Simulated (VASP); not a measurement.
# Cd2SeS (R-3m) in VASP: notebook, part 2 of 2

VASP 6.6.1. Earlier steps stand in the parts before.

**3. Single point, PBEsol**

Input file INCAR:

```
SYSTEM = Cd2SeS
PREC = Accurate
ENCUT = 520
EDIFF = 1E-6
ISMEAR = -1
SIGMA = 0.02
LREAL = .FALSE.
LASPH = .TRUE.
NELM = 100
ALGO = Normal
ISIF = 2
LWAVE = .FALSE.
LCHARG = .TRUE.
GGA = PS
LELF = .TRUE.
LVHAR = .TRUE.
NBANDS = 26
```

Input file KPOINTS:

```
Automatic mesh
0
G
  6 6 6
  0 0 0
```

Input file POSCAR:

```
Cd2SeS
1.0
    1.9694779008      1.1370785962      6.4318416944
   -1.9694779008      1.1370785962      6.4318416944
    0.0000000000     -2.2741571924      6.4318416944
S Se Cd
1 1 2
Direct
    1.0000000000      0.0000000000      0.0000000000
    0.5000000000      0.5000000000      0.5000000000
    0.2530031832      0.2530031832      0.2530031832
    0.7469968168      0.7469968168      0.7469968168
```

Potentials or basis: VASP PAW PBE potentials, release 64 (S, Se, Cd).

On the command line:

```sh
$ cat potpaw_PBE.64/S/POTCAR potpaw_PBE.64/Se/POTCAR potpaw_PBE.64/Cd/POTCAR > POTCAR
$ mpirun -np 1 vasp_std > vasp.out
```

OUTCAR:

```text
SYSTEM = Cd2SeS
   PREC = Accurate
   ENCUT = 520
   EDIFF = 1E-6
   ISMEAR = -1
   LREAL = .FALSE.
   LASPH = .TRUE.
   NELM = 100
   ISIF = 2
   GGA = PS

 ion  position               nearest neighbor table
   1  0.000  0.000  0.000-   4 2.75   4 2.75   3 2.75   3 2.75   4 2.75   3 2.75
   2  0.500  0.500  0.500-   3 2.82   3 2.82   4 2.82   4 2.82   3 2.82   4 2.82
   3  0.253  0.253  0.253-   1 2.75   1 2.75   1 2.75   2 2.82   2 2.82   2 2.82
   4  0.747  0.747  0.747-   1 2.75   1 2.75   1 2.75   2 2.82   2 2.82   2 2.82

  LATTYP: Found a trigonal (rhomboedric) cell.
 ALAT       =     6.8220509026
 COS(alpha) =     0.8333127781

  Lattice vectors:

 A1 = (   1.9694779008,   1.1370785962,   6.4318416944)
 A2 = (  -1.9694779008,   1.1370785962,   6.4318416944)
 A3 = (   0.0000000000,  -2.2741571924,   6.4318416944)

Analysis of symmetry for initial positions (statically):
=====================================================================
 Subroutine PRICEL returns:
 Original cell was already a primitive cell.

[... 167 lines left out ...]
  ext. energy  EPLUGINS =         0.00000000
  ---------------------------------------------------
  free energy    TOTEN  =       -12.58685521 eV

  energy without entropy =      -12.58554573  energy(sigma->0) =      -12.58620047

 E-fermi :   2.7544     XC(G=0): -10.4937

 val. band max:        2.7215971343   @ k =   0.5000   0.3333   0.3333
 cond. band min:       2.7619755297   @ k =   0.0000   0.0000   0.0000
 fundamental gap:      0.0403783953
 Fermi energy:         2.7543810735

 k-point     1 :       0.0000    0.0000    0.0000
  band No.  band energies     occupation
      1     -10.3568      2.00000
      2      -9.2524      2.00000
      3      -5.4189      2.00000
      4      -5.4189      2.00000
      5      -5.3615      2.00000
      6      -5.1371      2.00000
[... 685 lines left out ...]
     25      11.1558      0.00000
     26      11.8119      0.00000

 [... further k-points ...]
[... 5 lines left out ...]
  --------------------------------------------------------------------------------------
  -------------------------------------------------------------------------------------
  Total       -0.9626355     -0.9626355     -0.9055414      0.0000000      0.0000000      0.0000000
  in kB      -17.8461393    -17.8461393    -16.7876805      0.0000000      0.0000000      0.0000000
  external PRESSURE =     -17.4933197 kB  Pullay stress =       0.0000000 kB

 VOLUME and BASIS-vectors are now :
 -----------------------------------------------------------------------------
  energy-cutoff  :      520.00
  volume of cell :       86.42
      direct lattice vectors                 reciprocal lattice vectors
     1.969477901  1.137078596  6.431841694     0.253874390  0.146574447  0.051825488
    -1.969477901  1.137078596  6.431841694    -0.253874390  0.146574447  0.051825488
     0.000000000 -2.274157192  6.431841694     0.000000000 -0.293148894  0.051825488

 POSITION                                       TOTAL-FORCE (eV/Angst)
 -----------------------------------------------------------------------------------
      0.00000      0.00000      0.00000        -0.000000     -0.000000      0.000000
      0.00000      0.00000      9.64776         0.000000     -0.000000      0.000000
      0.00000      0.00000      4.88183        -0.000000     -0.000000      0.042786
      0.00000      0.00000     14.41370        -0.000000      0.000000     -0.042786
 -----------------------------------------------------------------------------------
    total drift:                               -0.000000     -0.000000      0.000000

  FREE ENERGIE OF THE ION-ELECTRON SYSTEM (eV)
  ---------------------------------------------------
  free  energy   TOTEN  =       -12.5868552136 eV

  energy  without entropy=      -12.5855457334  energy(sigma->0) =      -12.58620047
```

Wall time 8.1 min (1 thread of Intel Xeon 8259CL, shared host); peak memory 0.43 GiB.

What came out:

- Free energy: -12.5869 eV
- Pressure: -1.7 GPa
- Largest force: 0.043 eV/Å
- Band gap on the k mesh: zero (bands 18 and 19 overlap by 0.11 eV)

Forces on the atoms (eV/Å):
```
S    0.000  0.000  0.000
Se   0.000  0.000  0.000
Cd   0.000  0.000  0.043
Cd   0.000  0.000 -0.043
```

Caveat: semilocal functionals underestimate gaps, and a narrow one can read as zero; the PAW data sets were made with another functional, which shifts forces and pressure a little.

**4. Single point, PBEsol**

Input file INCAR:

```
SYSTEM = Cd2SeS
PREC     = Accurate       ! precision mode
ENCUT    = 520            ! plane-wave cutoff, eV
EDIFF    = 1E-6           ! SCF threshold, eV
ISMEAR   = 0              ! smearing method
SIGMA    = 0.05           ! smearing width, eV
LREAL    = .False.        ! projectors in reciprocal space
LASPH    = .True.         ! aspherical terms in the spheres
NELM     = 80             ! most SCF steps
ALGO     = Normal         ! electronic algorithm
ISIF     = 2              ! what is computed and relaxed
LWAVE    = .False.        ! write WAVECAR
LCHARG   = .False.        ! write CHGCAR
GGA      = PS             ! functional
NBANDS   = 26             ! bands
```

Input file KPOINTS:

```
regular mesh
0
Gamma
  6 6 6
  0 0 0
```

POSCAR is that of step 3.

On the command line:

```sh
$ cat potpaw_PBE.64/S/POTCAR potpaw_PBE.64/Se/POTCAR potpaw_PBE.64/Cd/POTCAR > POTCAR
$ mpirun -np 1 vasp_std > vasp.out
```

Run time: 8.5 min. Hardware: 1 thread of Intel Xeon 8259CL, shared host; peak memory 0.43 GiB.

Results (log left out):

| Item | Value |
| --- | --- |
| Free energy | -12.5868 eV |
| Pressure | -1.7 GPa |
| Largest force | 0.043 eV/Å |
| Band gap on the k mesh | zero (bands 18 and 19 overlap by 0.11 eV) |

Forces on the atoms (eV/Å):
```
S    0.000  0.000  0.000
Se   0.000  0.000  0.000
Cd   0.000  0.000  0.043
Cd   0.000  0.000 -0.043
```

Stress tensor (GPa, compression positive):
```
-1.79  0.00  0.00
 0.00 -1.79  0.00
 0.00  0.00 -1.68
```

Levels at points of the mesh, in eV from the Fermi level:
```csv
k point,band 14,band 15,band 16,band 17,band 18,band 19,band 20,band 21,band 22,band 23
"(0.00, 0.00, 0.00)",-0.94,-0.94,-0.83,0.01,0.01,0.32,3.02,5.37,5.37,6.39
"(0.50, 0.00, 0.00)",-4.45,-2.35,-2.12,-1.62,-1.12,2.08,2.14,5.72,5.96,7.34
"(0.50, 0.50, 0.00)",-4.46,-2.33,-2.30,-0.33,-0.13,-0.10,3.00,5.35,5.38,5.53
"(0.50, 0.50, 0.50)",-3.61,-0.81,-0.81,-0.18,-0.18,2.77,2.95,6.26,6.58,6.73
```

Caveat: semilocal functionals underestimate gaps, and a narrow one can read as zero; the PAW data sets were made with another functional, which shifts forces and pressure a little.

**5. Single point, PBEsol**

Input file INCAR:

```
ALGO = Normal
EDIFF = 1E-6
ENCUT = 520
GGA = PS
ISIF = 2
ISMEAR = -1
LASPH = True
LCHARG = False
LREAL = False
LWAVE = False
NBANDS = 26
NELM = 100
PREC = Accurate
SIGMA = 0.02
```

Input file KPOINTS:

```
k-points
0
Gamma
  6 6 6
```

POSCAR is that of step 4.

On the command line:

```sh
$ cat potpaw_PBE.64/S/POTCAR potpaw_PBE.64/Se/POTCAR potpaw_PBE.64/Cd/POTCAR > POTCAR
$ mpirun -np 1 vasp_std > vasp.out
```

Run time: 7.1 min. Hardware: 1 thread of Intel Xeon 8259CL, shared host; peak memory 0.43 GiB.

Results (log left out):

```yaml
Free_energy: -12.5869 eV
Pressure: -1.7 GPa
Largest_force: 0.043 eV/Å
Band_gap_on_the_k_mesh: zero (bands 18 and 19 overlap by 0.11 eV)
```

Forces on the atoms (eV/Å):
```
S    0.000  0.000  0.000
Se   0.000  0.000  0.000
Cd   0.000  0.000  0.043
Cd   0.000  0.000 -0.043
```

Stress tensor (GPa, compression positive):
```
-1.78  0.00  0.00
 0.00 -1.78  0.00
 0.00  0.00 -1.68
```

Levels at points of the mesh, in eV from the Fermi level:
```csv
k point,band 16,band 17,band 18,band 19,band 20,band 21
"(0.00, 0.00, 0.00)",-0.83,0.01,0.01,0.32,3.02,5.37
"(0.50, 0.00, 0.00)",-2.12,-1.62,-1.12,2.08,2.14,5.72
"(0.50, 0.50, 0.00)",-2.30,-0.33,-0.13,-0.10,3.00,5.35
"(0.50, 0.50, 0.50)",-0.81,-0.18,-0.18,2.77,2.95,6.26
```

Caveat: semilocal functionals underestimate gaps, and a narrow one can read as zero; the PAW data sets were made with another functional, which shifts forces and pressure a little.

**6. Summary**

| k mesh | smearing | gap on the mesh (eV) | pressure (GPa) | largest force (eV/Å) |
| --- | --- | --- | --- | --- |
| 3 × 3 × 3 | fermi-dirac 0.02 eV | 0.24 | -0.9 | 0.02 |
| 6 × 6 × 6 | fermi-dirac 0.02 eV | none | -1.7 | 0.04 |
| 6 × 6 × 6 | gaussian 0.05 eV | none | -1.7 | 0.04 |

Alike in all rows: task single point; level PBEsol; potentials or basis VASP PAW PBE potentials, release 64 (S, Se, Cd); no spin polarisation; cell as given; cutoff (eV) 520.

Caveats: some runs use coarse meshes; semilocal functionals underestimate gaps, and a narrow one can read as zero; the PAW data sets were made with another functional, which shifts forces and pressure a little.

Total energies depend on the potentials used, so only differences within one code and one set of settings carry meaning.

The gap in the log of VASP goes by the Fermi energy; the results here count the filled bands.